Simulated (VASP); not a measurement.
The cell holds one PbF$_{2}$ (fluorite) (111) slab, with vacuum along c, ions free to move until forces fall under 0.03 eV/Å, no reconstruction beyond this cell, dipole correction on. Ionisation potential and electron affinity count from the cell's own band edges, surface states included.

Given:

```
CELL_PARAMETERS angstrom
      4.16890     0.00000     0.00000
     -2.08445     3.61037     0.00000
      0.00000     0.00000    25.09984
ATOMIC_POSITIONS crystal
  F  0.66667 0.33333 0.33840
  F  0.33333 0.66667 0.46428
  F  0.00000 0.00000 0.40137
  F  0.00000 0.00000 0.59863
  F  0.66667 0.33333 0.53572
  F  0.33333 0.66667 0.66160
  Pb 0.33333 0.66667 0.36595
  Pb 0.00000 0.00000 0.50000
  Pb 0.66667 0.33333 0.63405
```

These are PBEsol GGA, VASP's PBE PAW potentials (set 64) (plane waves; VASP 6.6.1) values and carry that method's errors. Run with 450 eV cut-off, 6×6×1 Γ-centred mesh, Gaussian smearing of 0.050 eV, potentials F Pb_d.

Slab and bulk use different k-meshes, so the surface energy is good to a few per cent at best.

**Question.** Predict its surface energy, ionisation potential, electron affinity.

**Answer.** 
The surface energy is 0.24 J/m² and the ionisation potential comes out as 6.60 eV. The electron affinity is 2.44 eV.

The cell is a thin slab with vacuum, built from PbF2 (fluorite, the β form): (111) face.
